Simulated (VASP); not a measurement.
Level of theory: PBEsol GGA, VASP's PBE PAW potentials (set 64) (plane waves; VASP 6.6.1).

The input files of a VASP run:

### KPOINTS
```
Regular mesh
0
G
  9 9 6
```

### INCAR
```
LREAL  =  .FALSE.
LWAVE  =  .FALSE.
LMAXMIX  =  4
LORBIT  =  10
ALGO  =  Normal   ! blocked Davidson
PSTRESS  =  200
EDIFF  =  1E-6   ! SCF stop (eV)
MAGMOM  =  2*2.8 2*-0.1
LASPH  =  .TRUE.   ! aspherical one-centre terms
ISMEAR  =  1   ! Methfessel-Paxton
IBRION  =  2   ! conjugate gradients
ISPIN  =  2
EDIFFG  =  -0.02
PREC  =  Accurate
GGA  =  PS   ! PBEsol
ENCUT  =  500   ! plane-wave cut-off (eV)
LCHARG  =  .FALSE.
NSW  =  40   ! most ionic steps
NELM  =  100   ! most electronic steps
SYSTEM  =  MnSb
SIGMA  =  0.1
ISIF  =  3
```

### POSCAR
```
MnSb
1
    1.9243288631    -3.3330354345     0.0000000000
    1.9243288631     3.3330354345     0.0000000000
    0.0000000000     0.0000000000     5.2635580431
Mn Sb
2 2
Direct
  0.0000000000   0.0000000000   0.5000000000
  0.0000000000   0.0000000000   0.0000000000
  0.3333330000   0.6666670000   0.2500000000
  0.6666670000   0.3333330000   0.7500000000
```

POTCAR, in this order: Mn_pv Sb (PBE.64 set). Program: vasp_std.

Q: What will the output report for the number of irreducible k-points (NKPTS), largest plane-wave count, number of space-group operations, FFT grid (NGX, NGY, NGZ)?

A: 
number of irreducible k-points (NKPTS): 48
largest plane-wave count: 1749
number of space-group operations: 24
FFT grid (NGX, NGY, NGZ): 28 × 28 × 40

The compound is MnSb in the NiAs type structure. This run relaxes it under an external pressure of 20 GPa. Symmetry was kept, so distortions that lower it aren't found.
